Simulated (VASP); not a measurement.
Output of a VASP run:

OUTCAR:
```
 ion  position               nearest neighbor table
   1  0.333  0.667  0.250-   4 2.51   5 2.51   4 2.51   5 2.51   4 2.51   5 2.51
   2  0.667  0.333  0.750-   3 2.51   6 2.51   3 2.51   6 2.51   3 2.51   6 2.51
   3  0.333  0.667  0.881-   2 2.51   2 2.51   2 2.51
   4  0.667  0.333  0.381-   1 2.51   1 2.51   1 2.51
   5  0.667  0.333  0.119-   1 2.51   1 2.51   1 2.51
   6  0.333  0.667  0.619-   2 2.51   2 2.51   2 2.51
  LATTYP: Found a hexagonal cell.
 ALAT       =     3.2516327441
 C/A-ratio  =     3.9093257140
 Subroutine PRICEL returns:
 Original cell was already a primitive cell.
 Subroutine GETGRP returns: Found 24 space group operations
The static configuration has the point symmetry D_3d.
 The point group associated with its full space group is D_6h.
The dynamic configuration has the point symmetry D_3d.
 Subroutine INISYM returns: Found 24 space group operations
 Subroutine IBZKPT returns following result:
 Found     20 irreducible k-points:

 Following reciprocal coordinates:
            Coordinates               Weight
  0.000000  0.000000  0.000000      1.000000
  0.125000  0.000000  0.000000      6.000000
  0.250000  0.000000  0.000000      6.000000
  0.375000  0.000000  0.000000      6.000000
  0.500000  0.000000  0.000000      3.000000
  0.125000  0.125000  0.000000      6.000000
  0.250000  0.125000  0.000000     12.000000
  0.375000  0.125000  0.000000     12.000000
  0.250000  0.250000  0.000000      6.000000
  0.375000  0.250000  0.000000      6.000000
  0.000000  0.000000  0.500000      1.000000
  0.125000  0.000000  0.500000      6.000000
  0.250000  0.000000  0.500000      6.000000
  0.375000  0.000000  0.500000      6.000000
  0.500000  0.000000  0.500000      3.000000
  0.125000  0.125000  0.500000      6.000000
  0.250000  0.125000  0.500000     12.000000
  0.375000  0.125000  0.500000     12.000000
  0.250000  0.250000  0.500000      6.000000
  0.375000  0.250000  0.500000      6.000000
   k-points           NKPTS =     20   k-points in BZ     NKDIM =     20   number of bands    NBANDS=     31
   number of dos      NEDOS =    301   number of ions     NIONS =      6
   total plane-waves  NPLWV =  55296
   dimension x,y,z NGX =    24 NGY =   24 NGZ =   96
   dimension x,y,z NGXF=    48 NGYF=   48 NGZF=  192
   ions per type =               2   4
   PREC   = accura    normal or accurate (medium, high low for compatibility)
   ISTART =      0    job   : 0-new  1-cont  2-samecut
   ICHARG =      2    charge: 1-file 2-atom 10-const
   ISPIN  =      1    spin polarized calculation?
   LNONCOLLINEAR =      F non collinear calculations
   LSORBIT =      F    spin-orbit coupling
   INIWAV =      1    electr: 0-lowe 1-rand  2-diag
   ENCUT  =  500.0 eV  36.75 Ry    6.06 a.u.   5.93  5.93 23.18*2*pi/ulx,y,z
   NELM   =    100;   NELMIN=  2; NELMDL= -5     # of ELM steps
   EDIFF  = 0.1E-05   stopping-criterion for ELM
   LREAL  =      F    real-space projection
   NLSPLINE    = F    spline interpolate recip. space projectors
   LMAXMIX     =    4 max onsite mixed and CHGCAR
   VOSKOWN=      0    Vosko Wilk Nusair interpolation
   EDIFFG = -.2E-01   stopping-criterion for IOM
   NSW    =     40    number of steps for IOM
   NBLOCK =      1;   KBLOCK =     40    inner block; outer block
   IBRION =      2    ionic relax: 0-MD 1-quasi-New 2-CG
   NFREE  =      1    steps in history (QN), initial steepest desc. (CG)
   ISIF   =      3    stress and relaxation
   ISYM   =      2    0-nonsym 1-usesym 2-fastsym
   TEIN   =    0.0    initial temperature
   TEBEG  =    0.0;   TEEND  =   0.0 temperature during run
   SMASS  =  -3.00    Nose mass-parameter (am)
   PSTRESS=    0.0 pullay stress
   NELECT =      52.0000    total number of electrons
   EFERMI =   0.00;   METHOD = LEGACY
   ISMEAR =     0;   SIGMA  =   0.05  broadening in eV -4-tet -1-fermi 0-gaus
   IALGO  =     38    algorithm
   LDIAG  =      T    sub-space diagonalisation (order eigenvalues)
   IMIX   =      4    mixing-type and parameters
     AMIX     =   0.40;   BMIX     =  1.00
...
```

**OSZICAR**
```
       N       E                     dE             d eps       ncg     rms          rms(c)
DAV:   1     0.456501546539E+03    0.45650E+03   -0.28236E+04  1400   0.153E+03
DAV:   2    -0.194940449957E+02   -0.47600E+03   -0.46668E+03  1552   0.398E+02
DAV:   3    -0.466866963809E+02   -0.27193E+02   -0.27023E+02  1555   0.789E+01
DAV:   4    -0.472779951595E+02   -0.59130E+00   -0.58948E+00  1516   0.112E+01
DAV:   5    -0.472893679850E+02   -0.11373E-01   -0.11368E-01  1579   0.143E+00    0.276E+01
DAV:   6    -0.459454307345E+02    0.13439E+01   -0.14721E+01  1458   0.213E+01    0.754E+00
DAV:   7    -0.456110720922E+02    0.33436E+00   -0.89700E+00  1441   0.147E+01    0.724E+00
DAV:   8    -0.452708933450E+02    0.34018E+00   -0.14636E+00  1560   0.656E+00    0.171E+00
DAV:   9    -0.452728192729E+02   -0.19259E-02   -0.11681E-01  1565   0.163E+00    0.827E-01
DAV:  10    -0.452680860087E+02    0.47333E-02   -0.26321E-02  1595   0.971E-01    0.106E-01
DAV:  11    -0.452681599430E+02   -0.73934E-04   -0.85599E-04  1555   0.165E-01    0.415E-02
DAV:  12    -0.452681500214E+02    0.99216E-05   -0.57591E-05  1571   0.420E-02    0.224E-02
DAV:  13    -0.452681480308E+02    0.19907E-05   -0.39735E-05  1602   0.348E-02    0.128E-02
DAV:  14    -0.452681473735E+02    0.65728E-06   -0.55816E-06  1369   0.141E-02
   1 F= -.45268147E+02 E0= -.45268147E+02  d E =-.452681E+02
```

OUTCAR:
```
------------------------ aborting loop because EDIFF is reached ----------------------------------------
  FORCE on cell =-STRESS in cart. coord.  units (eV):
  Direction    XX          YY          ZZ          XY          YZ          ZX
  --------------------------------------------------------------------------------------
  Total        0.0028487      0.0028487     -0.0124934      0.0000000     -0.0000000     -0.0000000
  in kB        0.0392126      0.0392126     -0.1719708      0.0000000     -0.0000000     -0.0000000
  external PRESSURE =      -0.0311819 kB  Pullay stress =       0.0000000 kB
  volume of cell :      116.40
      direct lattice vectors                 reciprocal lattice vectors
     1.625816196 -2.815996662  0.000000000     0.307537839 -0.177557029  0.000000000
     1.625816196  2.815996662  0.000000000     0.307537839  0.177557029  0.000000000
     0.000000000  0.000000000 12.711691499     0.000000000  0.000000000  0.078667737
  FREE ENERGIE OF THE ION-ELECTRON SYSTEM (eV)
  ---------------------------------------------------
  free  energy   TOTEN  =       -45.2681473735 eV

  energy  without entropy=      -45.2681473735  energy(sigma->0) =      -45.26814737

 reached required accuracy - stopping structural energy minimisation
```
(Selected blocks of OUTCAR.)

POSCAR:
```
MoSe2
1
    1.6258161959    -2.8159966619     0.0000000000
    1.6258161959     2.8159966619     0.0000000000
    0.0000000000     0.0000000000    12.7116914992
Mo Se
2 4
Direct
  0.3333330000   0.6666670000   0.2500000000
  0.6666670000   0.3333330000   0.7500000000
  0.3333330000   0.6666670000   0.8806920777
  0.6666670000   0.3333330000   0.3806920777
  0.6666670000   0.3333330000   0.1193079223
  0.3333330000   0.6666670000   0.6193079223
```

Problem. Reconstruct the remaining input files.

Solution. One answer among several that fit: the input of the run itself, LDA (Ceperley-Alder, Perdew-Zunger), plane waves, VASP's LDA PAW potentials (set 64).

**KPOINTS**
```
Automatic mesh
0
G
 8 8 2
0 0 0
```

INCAR:
```
! general
SYSTEM  = MoSe2
PREC    = Accurate
ENCUT   = 500
LREAL   = .FALSE.
LASPH   = .TRUE.

! electronic loop
EDIFF   = 1E-6
NELM    = 100
ALGO    = Normal
LMAXMIX = 4

! smearing
ISMEAR  = 0
SIGMA   = 0.05

! ions
IBRION  = 2
NSW     = 40
ISIF    = 3
EDIFFG  = -0.02

! output
LWAVE   = .FALSE.
LCHARG  = .FALSE.
```

POTCAR, in this order: Mo_sv Se (LDA.64 set). Program: vasp_std.

The compound is MoSe2 in the 2H layered structure. It was relaxed first.
